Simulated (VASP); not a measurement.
# H₂O, relaxation of the atoms: which settings are enough?

H₂O, molecule in box, 3 atoms in the cell. PBE; PAW potentials O, H (PBE set). VASP 6.6.1.

Wanted: energy within 0.5 meV/atom; shortest distances from each atom, periodic images included within 0.002 Å.

What the run is for: geometry; Accuracy asked: tight.

POSCAR:
```
H2O
1.0
   10.0000000000      0.0000000000      0.0000000000
    0.0000000000     11.0000000000      0.0000000000
    0.0000000000      0.0000000000     10.0000000000
O H
1 2
Direct
    0.4607690000      0.5288040000      0.4828020000
    0.5379430000      0.5631720000      0.5279520000
    0.4790200000      0.4398100000      0.4810230000
```

The series start from Plane-wave cutoff (eV): 520; Ionic threshold (EDIFFG): -0.01; Electronic threshold (eV): 1e-6; Precision mode (PREC): Accurate; Relaxation algorithm: IBRION=2. Each series keeps the choices made before it, and each single choice may use up half of a tolerance.

## Plane-wave cutoff (eV)

| Plane-wave cutoff (eV) | Energy less reference (meV/atom) | Shortest distances from each atom, periodic images included, largest deviation (Å) | SCF iterations |
|---|---|---|---|
| 360 | 5.71 | 0.0015 | 101 |
| 400 | 4.02 | 0.0014 | 97 |
| 460 | 5.26 | 0.0008 | 90 |
| 520 | 4.66 | 0.0003 | 89 |
| 640 | 1.76 | 0.0002 | 88 |
| 800 (reference) | 0.00 | 0.0000 | 88 |

Chosen: 800; the next looser run is off by more than half of the tolerance, so convergence isn't shown beyond this value.

## Ionic threshold (EDIFFG)

| Ionic threshold (EDIFFG) | Energy less reference (meV/atom) | Shortest distances from each atom, periodic images included, largest deviation (Å) | SCF iterations |
|---|---|---|---|
| -0.1 | 0.03 | 0.0040 | 80 |
| -0.05 | 0.03 | 0.0040 | 80 |
| -0.02 | 0.01 | 0.0018 | 84 |
| -0.01 | 0.00 | 0.0001 | 88 |
| -0.005 | 0.00 | 0.0001 | 88 |
| -0.002 (reference) | 0.00 | 0.0000 | 101 |

Chosen: -0.01, the loosest value from which every tighter one stays within half of the tolerance.

A joint check of all choices isn't shown.

## The input

INCAR:
```
SYSTEM = H2O
GGA = PE
ISMEAR = 0
SIGMA = 0.03
LWAVE = .FALSE.
LCHARG = .FALSE.
ISIF = 0
NSW = 120
PREC = Accurate
LASPH = .TRUE.
LREAL = .FALSE.
ALGO = Normal
EDIFF = 1E-6
NELM = 120
GGA_COMPAT = .FALSE.
IBRION = 2
EDIFFG = -0.01
NELMIN = 4
ENCUT = 800
EFERMI = MIDGAP
NELMDL = -8
```

KPOINTS:
```
k-points
0
Gamma
  1 1 1
```

Commands:
```
cat potpaw_PBE.64/O/POTCAR potpaw_PBE.64/H/POTCAR > POTCAR
mpirun -np 1 vasp_gam > vasp.out
```

The chosen input took VASP 6.6.1 699 s on 1 core (Intel Xeon Platinum 8488C (Sapphire Rapids)), a shared host.

## An input that fails: cutoff far too low

It ends without the result that was asked for.

Changes against the starting input:
```
- NSW = 120
- NELM = 120
- ENCUT = 520
+ NSW = 30
+ NELM = 96
+ ENCUT = 220
```
